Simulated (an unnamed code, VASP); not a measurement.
# Cross-check of BaTiO3 between VASP and the unnamed code

Wanted: the spread between two codes on one cell, functional and k mesh. The cell is taken from a series of runs on this material, whose earlier steps may have relaxed, scaled, displaced or heated it; both programs get it as it stands.

Main program and level: unnamed code; plane waves, with VASP 6.6.1 beside it; PBEsol.

## (1) Set-up

It takes space group P4mm (No. 99, tetragonal). Conventional cell: a = 3.955 Å, b = 3.955 Å, c = 4.046 Å, α = 90.00°, β = 90.00°, γ = 90.00°. Ba has 12 O at 2.77 to 2.89 Å nearest. Nearest to Ti lie 6 O at 1.84 to 2.21 Å. O has 2 Ti at 1.98 Å and 4 Ba at 2.77 to 2.89 Å nearest. O has 2 Ti at 1.84 to 2.21 Å and 4 Ba at 2.80 Å nearest. Farther neighbours and most contacts between anions are not listed.

## (2) VASP: zone-centre phonons, PBEsol

Second derivatives magnify differences that forces hide, and they need a tight electronic threshold.

Lines of VASP's logs that name or quote its potential files are left out.

Contents of INCAR:

```
SYSTEM = BaTiO3
PREC = Accurate
ENCUT = 600
EDIFF = 1E-08
NELM = 120
ISMEAR = 0
SIGMA = 0.01
LREAL = .FALSE.
ALGO = Normal
GGA = PS
NBANDS = 26
LASPH = .TRUE.
LORBIT = 11
LWAVE = .FALSE.
LCHARG = .FALSE.
ISIF = 2
IBRION = 8
LEPSILON = .TRUE.
GGA_COMPAT = .FALSE.
EFERMI = MIDGAP
KPAR = 2
```

Contents of POSCAR:

```
BaTiO3
1.0
    3.9554946868      0.0000000000      0.0000000000
    0.0000000000      3.9554946868      0.0000000000
    0.0000000000      0.0000000000      4.0459556132
Ba Ti O
1 1 3
Direct
    0.0000000000      0.0000000000      0.9949694209
    0.5000000000      0.5000000000      0.4797618719
    0.5000000000      0.0000000000      0.5142814528
    0.5000000000      0.5000000000      0.0250045299
    0.0000000000      0.5000000000      0.5142814528
```

Contents of KPOINTS:

```
Automatic mesh
0
Gamma
6 6 6
0 0 0
```

Potentials, in the order of the species: Ba_sv, Ti_sv and O (PBE family, release 64).

Run with:

```console
> mpirun -np 2 vasp_std
```

Numbers of over 12 decimals in the logs are rounded to 6 here.

What it wrote:

```text
[banner, memory and clock lines left out]
running    2 mpi-ranks, on    1 nodes
 distrk:  each k-point on    1 cores,    2 groups
 distr:  one band on    1 cores,    1 groups

 POSCAR found type information on POSCAR BaTiO
 POSCAR found :  3 types and       5 ions
|                                                                             |
|               ----> ADVICE to this user running VASP <----                  |
|                                                                             |
|     You enforced a specific xc type in the INCAR file but a different       |
|     [... a line on the potential file left out ...]
|     I HOPE YOU KNOW WHAT YOU ARE DOING!                                     |
|                                                                             |

 LDA part: xc-table for (Slater+PW92), standard interpolation
 POSCAR, INCAR and KPOINTS ok, starting setup
 FFT: planning ... GRIDC
 FFT: planning ... GRID_SOFT
 FFT: planning ... GRID
 WAVECAR not read
 entering main loop
       N       E                     dE             d eps       ncg     rms          rms(c)
DAV:   1     0.474567533556E+03    0.47457E+03   -0.22974E+04  2080   0.186E+03
DAV:   2     0.316924133029E+01   -0.47140E+03   -0.45664E+03  2362   0.485E+02
DAV:   3    -0.495766260111E+02   -0.52746E+02   -0.52062E+02  2954   0.151E+02
DAV:   4    -0.519722279775E+02   -0.23956E+01   -0.23924E+01  3076   0.293E+01
DAV:   5    -0.520416582835E+02   -0.69430E-01   -0.69416E-01  2886   0.390E+00    0.235E+01
DAV:   6    -0.421833611721E+02    0.98583E+01   -0.59244E+01  3042   0.720E+01    0.995E+00
DAV:   7    -0.421514040204E+02    0.31957E-01   -0.99220E+00  2830   0.231E+01    0.693E+00
DAV:   8    -0.419988205751E+02    0.15258E+00   -0.10568E+00  2652   0.996E+00    0.251E+00
DAV:   9    -0.420146261445E+02   -0.15806E-01   -0.21760E-01  2736   0.305E+00    0.102E+00
DAV:  10    -0.420070751182E+02    0.75510E-02   -0.96714E-02  2792   0.247E+00    0.594E-01
DAV:  11    -0.420030857621E+02    0.39894E-02   -0.22912E-02  3132   0.121E+00    0.114E-01
DAV:  12    -0.420028871839E+02    0.19858E-03   -0.14116E-03  2440   0.370E-01    0.415E-02
DAV:  13    -0.420029489298E+02   -0.61746E-04   -0.85996E-04  3044   0.268E-01    0.800E-02
DAV:  14    -0.420028584765E+02    0.90453E-04   -0.26963E-04  2884   0.118E-01    0.177E-02
DAV:  15    -0.420028547618E+02    0.37147E-05   -0.34514E-05  2806   0.366E-02    0.353E-03
DAV:  16    -0.420028548295E+02   -0.67730E-07   -0.24504E-06  2570   0.126E-02    0.487E-03
DAV:  17    -0.420028545672E+02    0.26228E-06   -0.77439E-07  3218   0.681E-03    0.111E-03
DAV:  18    -0.420028546036E+02   -0.36329E-07   -0.76160E-08  2526   0.286E-03    0.154E-03
DAV:  19    -0.420028545872E+02    0.16384E-07   -0.53849E-08  2268   0.253E-03    0.243E-04
DAV:  20    -0.420028545837E+02    0.34643E-08   -0.50998E-09  1372   0.464E-04
   1 F= -.42002855E+02 E0= -.42002855E+02  d E =0.000000E+00
 Linear response reoptimize wavefunctions to high precision
DAV:   1    -0.420028545823E+02    0.14638E-08   -0.10546E-09  1530   0.243E-04
DAV:   2    -0.420028545823E+02   -0.12733E-10   -0.28025E-10  1242   0.976E-05
 Linear response G [H, r] |phi>, progress :
  Direction:   1
       N       E                     dE             d eps       ncg     rms
RMM:   1    -0.136917366372E+03   -0.13692E+03   -0.18873E+03  3140   0.671E+02
RMM:   2    -0.142913642787E+03   -0.59963E+01   -0.10147E+02  3826   0.561E+01
RMM:   3    -0.146407206940E+03   -0.34936E+01   -0.27927E+01  4873   0.173E+01
RMM:   4    -0.146993965304E+03   -0.58676E+00   -0.66458E+00  5175   0.762E+00
RMM:   5    -0.147172165254E+03   -0.17820E+00   -0.23653E+00  5269   0.402E+00
RMM:   6    -0.147269725633E+03   -0.97560E-01   -0.11011E+00  5264   0.230E+00
RMM:   7    -0.147311306865E+03   -0.41581E-01   -0.45420E-01  5311   0.143E+00
RMM:   8    -0.147319442162E+03   -0.81353E-02   -0.29852E-01  5310   0.932E-01
RMM:   9    -0.147340614624E+03   -0.21172E-01   -0.26042E-01  5263   0.625E-01
RMM:  10    -0.147346349235E+03   -0.57346E-02   -0.13495E-01  5179   0.442E-01
RMM:  11    -0.147355470861E+03   -0.91216E-02   -0.16407E-01  5069   0.313E-01
RMM:  12    -0.147346788447E+03    0.86824E-02   -0.32279E-02  5035   0.231E-01
RMM:  13    -0.147357667215E+03   -0.10879E-01   -0.52755E-02  4970   0.172E-01
RMM:  14    -0.147352062634E+03    0.56046E-02   -0.76135E-04  4991   0.131E-01
RMM:  15    -0.147358392070E+03   -0.63294E-02   -0.38716E-02  4949   0.103E-01
RMM:  16    -0.147354507040E+03    0.38850E-02   -0.53135E-03  4920   0.836E-02
RMM:  17    -0.147357123509E+03   -0.26165E-02   -0.15119E-02  4892   0.691E-02
RMM:  18    -0.147356339861E+03    0.78365E-03   -0.70600E-03  4835   0.576E-02
RMM:  19    -0.147356547566E+03   -0.20770E-03   -0.11572E-02  4768   0.497E-02
[...]
RMM:  16    -0.373904310276E+00    0.44455E-07   -0.82622E-07 10170   0.444E-04    0.466E-06
RMM:  17    -0.373904324205E+00   -0.13928E-07   -0.91893E-07 10338   0.419E-04    0.636E-06
RMM:  18    -0.373904317975E+00    0.62303E-08   -0.27019E-07  9856   0.407E-04    0.199E-06
RMM:  19    -0.373904316271E+00    0.17034E-08   -0.60870E-07  9941   0.399E-04    0.124E-06
RMM:  20    -0.373904315742E+00    0.52900E-09   -0.17318E-08  9272   0.394E-04    0.178E-06
 first order change of Fermi-energy  -0.20032E-03
[...]
RMM:   5    -0.368818430288E+00   -0.11393E-03   -0.26310E-04  7459   0.463E-02    0.103E-02
RMM:   6    -0.368861982797E+00   -0.43553E-04   -0.10752E-04  7222   0.271E-02    0.335E-03
RMM:   7    -0.368857245311E+00    0.47375E-05   -0.64275E-05  7691   0.164E-02    0.178E-03
RMM:   8    -0.368858961296E+00   -0.17160E-05   -0.42934E-05  7537   0.105E-02    0.957E-04
RMM:   9    -0.368855514361E+00    0.34469E-05   -0.39504E-05  7627   0.727E-03    0.348E-04
RMM:  10    -0.368856704134E+00   -0.11898E-05   -0.27604E-05  7947   0.519E-03    0.212E-04
RMM:  11    -0.368857617325E+00   -0.91319E-06   -0.14062E-05  7724   0.389E-03    0.136E-04
RMM:  12    -0.368858906968E+00   -0.12896E-05   -0.72254E-06  7834   0.302E-03    0.720E-05
RMM:  13    -0.368859098013E+00   -0.19105E-06   -0.64758E-06  7961   0.240E-03    0.718E-05
RMM:  14    -0.368859874237E+00   -0.77622E-06   -0.69664E-06  7538   0.199E-03    0.340E-05
RMM:  15    -0.368860224042E+00   -0.34980E-06   -0.54696E-06  8068   0.162E-03    0.475E-05
RMM:  16    -0.368859578163E+00    0.64588E-06   -0.31076E-06  7197   0.144E-03    0.184E-04
RMM:  17    -0.368860246048E+00   -0.66789E-06   -0.23156E-06  7340   0.124E-03    0.132E-04
RMM:  18    -0.368860456980E+00   -0.21093E-06   -0.19249E-06  7702   0.108E-03    0.120E-04
RMM:  19    -0.368860648917E+00   -0.19194E-06   -0.18281E-06  7720   0.968E-04    0.113E-04
RMM:  20    -0.368860707726E+00   -0.58809E-07   -0.14052E-06  8251   0.878E-04    0.120E-04
 first order change of Fermi-energy  -0.55070E-01
 force on displaced ion       3 direction 3 :   0.000   0.000  -5.727
 Born effective charge ion    3 direction 3 :   0.000   0.000  -1.949
 Linear response progress:
  Degree of freedom:   8/  9
       N       E                     dE             d eps       ncg     rms          rms(c)
RMM:   1    -0.373525332636E+00   -0.37353E+00    0.20404E-01  8416   0.272E+00
RMM:   2    -0.365302501167E+00    0.82228E-02   -0.15935E-02  7574   0.542E-01    0.109E-01
RMM:   3    -0.366832446677E+00   -0.15299E-02   -0.29628E-03  8316   0.199E-01    0.553E-02
RMM:   4    -0.368268740584E+00   -0.14363E-02   -0.94546E-04  8118   0.120E-01    0.167E-02
RMM:   5    -0.368431751195E+00   -0.16301E-03   -0.31912E-04  9424   0.496E-02    0.557E-03
RMM:   6    -0.368432236991E+00   -0.48580E-06   -0.12208E-04  9826   0.252E-02    0.207E-03
RMM:   7    -0.368413874935E+00    0.18362E-04   -0.72357E-05  9632   0.154E-02    0.105E-03
RMM:   8    -0.368417194932E+00   -0.33200E-05    0.23343E-05  9744   0.980E-03    0.559E-04
RMM:   9    -0.368420537602E+00   -0.33427E-05   -0.35940E-05  9805   0.674E-03    0.380E-04
RMM:  10    -0.368421801073E+00   -0.12635E-05   -0.24550E-05  9488   0.500E-03    0.117E-04
RMM:  11    -0.368423273330E+00   -0.14723E-05   -0.10960E-05  9938   0.363E-03    0.148E-04
RMM:  12    -0.368424700208E+00   -0.14269E-05   -0.62106E-06  9611   0.279E-03    0.846E-05
RMM:  13    -0.368425134315E+00   -0.43411E-06   -0.19966E-06  9733   0.218E-03    0.347E-05
RMM:  14    -0.368425339877E+00   -0.20556E-06   -0.40884E-06 10121   0.170E-03    0.641E-05
[...]
RMM:  25    -0.368426612393E+00    0.27582E-06   -0.25569E-07  9701   0.586E-04    0.378E-05
RMM:  26    -0.368426474025E+00    0.13837E-06   -0.24042E-07  9215   0.554E-04    0.130E-05
RMM:  27    -0.368426416596E+00    0.57429E-07   -0.29382E-07  9707   0.533E-04    0.533E-06
RMM:  28    -0.368426427981E+00   -0.11385E-07   -0.74145E-09  9673   0.517E-04    0.635E-06
RMM:  29    -0.368426427623E+00    0.35758E-09   -0.31376E-07  9045   0.507E-04    0.747E-06
RMM:  30    -0.368426406132E+00    0.21492E-07   -0.18129E-07  9477   0.501E-04    0.108E-05
RMM:  31    -0.368426409464E+00   -0.33318E-08   -0.24003E-07  8844   0.493E-04    0.117E-05
RMM:  32    -0.368426411050E+00   -0.15865E-08   -0.51133E-08  8006   0.488E-04    0.132E-05
 first order change of Fermi-energy   0.44609E-04
 force on displaced ion       4 direction 1 :  -5.663   0.000   0.001
 Born effective charge ion    4 direction 1 :  -2.017   0.000  -0.000
 Linear response progress:
  Degree of freedom:   9/  9
       N       E                     dE             d eps       ncg     rms          rms(c)
RMM:   1    -0.392222951827E+00   -0.39222E+00    0.11603E-01  4480   0.337E+00
RMM:   2    -0.369763477403E+00    0.22459E-01   -0.20085E-02  3730   0.852E-01    0.305E-01
RMM:   3    -0.371525637855E+00   -0.17622E-02   -0.65086E-03  3902   0.424E-01    0.238E-01
RMM:   4    -0.372351721674E+00   -0.82608E-03   -0.27811E-03  4058   0.256E-01    0.124E-01
RMM:   5    -0.373530396442E+00   -0.11787E-02   -0.96230E-04  4056   0.157E-01    0.392E-02
RMM:   6    -0.373699864798E+00   -0.16947E-03   -0.37389E-04  4609   0.743E-02    0.195E-02
RMM:   7    -0.373702406588E+00   -0.25418E-05   -0.81213E-05  4601   0.375E-02    0.836E-03
RMM:   8    -0.373668594926E+00    0.33812E-04   -0.28848E-05  4281   0.209E-02    0.231E-03
RMM:   9    -0.373677224035E+00   -0.86291E-05   -0.29561E-05  4765   0.104E-02    0.153E-03
RMM:  10    -0.373676523239E+00    0.70080E-06   -0.14288E-05  4748   0.564E-03    0.497E-04
RMM:  11    -0.373677878714E+00   -0.13555E-05   -0.18687E-05  4793   0.329E-03    0.205E-04
RMM:  12    -0.373677502228E+00    0.37649E-06   -0.92801E-06  4786   0.193E-03    0.239E-04
RMM:  13    -0.373677656649E+00   -0.15442E-06   -0.68730E-06  4998   0.129E-03    0.176E-04
RMM:  14    -0.373677508895E+00    0.14775E-06   -0.41441E-06  4972   0.930E-04    0.109E-04
[...]
RMM:  30    -0.373677397706E+00    0.59647E-10   -0.48367E-07  4015   0.510E-04    0.651E-07
RMM:  31    -0.373677397665E+00    0.40517E-10   -0.51300E-07  3827   0.510E-04    0.136E-06
RMM:  32    -0.373677397304E+00    0.36115E-09   -0.88400E-07  3776   0.510E-04    0.573E-07
RMM:  33    -0.373677396947E+00    0.35734E-09   -0.52834E-07  3797   0.510E-04    0.137E-06
RMM:  34    -0.373677397287E+00   -0.34040E-09   -0.35632E-07  3860   0.510E-04    0.601E-07
RMM:  35    -0.373677397135E+00    0.15252E-09   -0.38490E-07  3786   0.510E-04    0.111E-06
RMM:  36    -0.373677397114E+00    0.20387E-10   -0.65340E-07  3780   0.510E-04    0.594E-07
RMM:  37    -0.373677397322E+00   -0.20813E-09   -0.97820E-08  3779   0.510E-04    0.111E-06
 first order change of Fermi-energy   0.10054E+01
 force on displaced ion       4 direction 3 :  -0.000  -0.000 -13.117
 Born effective charge ion    4 direction 3 :   0.000   0.000  -4.685
 Born effective charges drift removed
 Linear response finished
```

[end of part 1 of 3]

[Lines on the potential files, build, host, timing and source positions are cut from VASP's logs without a mark.]

[Logs are printed without paths, hosts, clocks, repeated set-up lines and the standing remarks that a program may print on its own settings, such as how far it seeks lower states.]

[Hosts, paths, dates, database ids (printed as entryN), source tags and the programs' standing remarks are cut or masked in the printed files.]

[VASP runs that did not converge can be left out without a line of their own.]
